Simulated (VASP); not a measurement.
Output of a VASP run:

**OSZICAR**
```
       N       E                     dE             d eps       ncg     rms          rms(c)
DAV:   1     0.133383584791E+03    0.13338E+03   -0.97385E+03  2703   0.125E+03
DAV:   2    -0.134670113839E+02   -0.14685E+03   -0.13917E+03  2822   0.351E+02
DAV:   3    -0.193491614055E+02   -0.58822E+01   -0.58478E+01  2955   0.789E+01
DAV:   4    -0.193951577037E+02   -0.45996E-01   -0.45992E-01  3011   0.731E+00
DAV:   5    -0.193957130741E+02   -0.55537E-03   -0.55537E-03  2983   0.782E-01    0.141E+01
DAV:   6    -0.175792893746E+02    0.18164E+01   -0.12972E+01  3449   0.458E+01    0.130E+01
DAV:   7    -0.172868335959E+02    0.29246E+00   -0.15309E+00  2985   0.210E+01    0.806E+00
DAV:   8    -0.172883080966E+02   -0.14745E-02   -0.13113E-01  2689   0.332E+00    0.473E+00
DAV:   9    -0.172687415834E+02    0.19567E-01   -0.34356E-02  3096   0.249E+00    0.124E+00
DAV:  10    -0.172745573651E+02   -0.58158E-02   -0.79248E-03  2743   0.124E+00    0.219E-01
DAV:  11    -0.172745087119E+02    0.48653E-04   -0.12792E-03  2921   0.381E-01    0.119E-01
DAV:  12    -0.172745800030E+02   -0.71291E-04   -0.69707E-05  3110   0.116E-01    0.301E-02
DAV:  13    -0.172745813175E+02   -0.13145E-05   -0.82311E-06  2857   0.295E-02    0.278E-02
DAV:  14    -0.172745862971E+02   -0.49796E-05   -0.79745E-06  2718   0.247E-02    0.873E-03
DAV:  15    -0.172745858748E+02    0.42229E-06   -0.10625E-06  1509   0.100E-02
   1 F= -.17274586E+02 E0= -.17256956E+02  d E =-.352591E-01  mag=     4.5499
```

**OUTCAR**
```
------------------------ aborting loop because EDIFF is reached ----------------------------------------
  FORCE on cell =-STRESS in cart. coord.  units (eV):
  Direction    XX          YY          ZZ          XY          YZ          ZX
  --------------------------------------------------------------------------------------
  Total       -1.0014075     -1.0014075     -1.0014075     -0.0000000     -0.0000000      0.0000000
  in kB      -77.3269735    -77.3269735    -77.3269735     -0.0000000     -0.0000000      0.0000000
  external PRESSURE =     -77.3269735 kB  Pullay stress =       0.0000000 kB
  volume of cell :       20.75
      direct lattice vectors                 reciprocal lattice vectors
     0.000000000  2.180989000  2.180989000    -0.229253793  0.229253793  0.229253793
     2.180989000  0.000000000  2.180989000     0.229253793 -0.229253793  0.229253793
     2.180989000  2.180989000  0.000000000     0.229253793  0.229253793 -0.229253793
 POSITION                                       TOTAL-FORCE (eV/Angst)
 -----------------------------------------------------------------------------------
      0.00000      0.00000      0.00000         0.000000      0.000000      0.000000
      2.18099      2.18099      2.18099        -0.000000      0.000000     -0.000000
 -----------------------------------------------------------------------------------
    total drift:                                0.000000     -0.000000      0.000000
  FREE ENERGIE OF THE ION-ELECTRON SYSTEM (eV)
  ---------------------------------------------------
  free  energy   TOTEN  =       -17.2745858748 eV

  energy  without entropy=      -17.2393267287  energy(sigma->0) =      -17.25695630

 total charge

# of ion       s       p       d       tot
------------------------------------------
    1        0.215   6.199   5.010  11.424
    2        1.583   3.424   0.000   5.007
--------------------------------------------------
tot          1.798   9.622   5.010  16.430

 magnetization (x)

# of ion       s       p       d       tot
------------------------------------------
    1        0.033   0.026   4.094   4.153
    2        0.032   0.152   0.000   0.184
--------------------------------------------------
tot          0.064   0.178   4.094   4.336
```
(Selected blocks of OUTCAR.)

File POSCAR:
```
MnO
1
    0.0000000000     2.1809890000     2.1809890000
    2.1809890000     0.0000000000     2.1809890000
    2.1809890000     2.1809890000     0.0000000000
Mn O
1 1
Direct
  0.0000000000   0.0000000000   0.0000000000
  0.5000000000   0.5000000000   0.5000000000
```

Question: Write an INCAR and KPOINTS that could have produced this output.

Answer: This is not unique; one that fits is the input of the run itself, PBEsol GGA, plane waves, VASP's PBE PAW potentials (set 64).

### KPOINTS
```
Automatic mesh
0
Gamma
7 7 7
0.5 0.5 0.5
```

INCAR:
```
# general
SYSTEM  = MnO
PREC    = Accurate
ENCUT   = 400
LREAL   = F   # projection in real space or not
LASPH   = T

# electronic loop
EDIFF   = 1E-6
NELM    = 100   # most electronic steps
ALGO    = Normal   # blocked Davidson
LMAXMIX = 4   # l cut-off of mixed one-centre charges

# smearing
ISMEAR  = -1   # Fermi-Dirac
SIGMA   = 0.1

# functional
GGA     = PS

# spin
ISPIN   = 2   # spin-polarised

# ions
ISIF    = 2

# output
LWAVE   = F
LCHARG  = F
LORBIT  = 11   # lm-projected
```

POTCAR, in this order: Mn_pv O (PBE.64 set). Program: vasp_std. The INCAR's line for the spin-polarised start is left out here.

At this cut-off the stress carries a Pulay error, which pulls relaxed volumes low. The run has a spin-polarised start. With one Mn per cell the order is ferromagnetic, whereas real MnO orders antiferromagnetically. Other spin orders were not tried in this run.

The structure comes from a computed database's MnO entry; how it stands against other phases isn't given here. The cell was not relaxed at this level. The k-mesh is coarse (spacing up to 0.36 per Å, 2π included), so the numbers may not be converged in it.
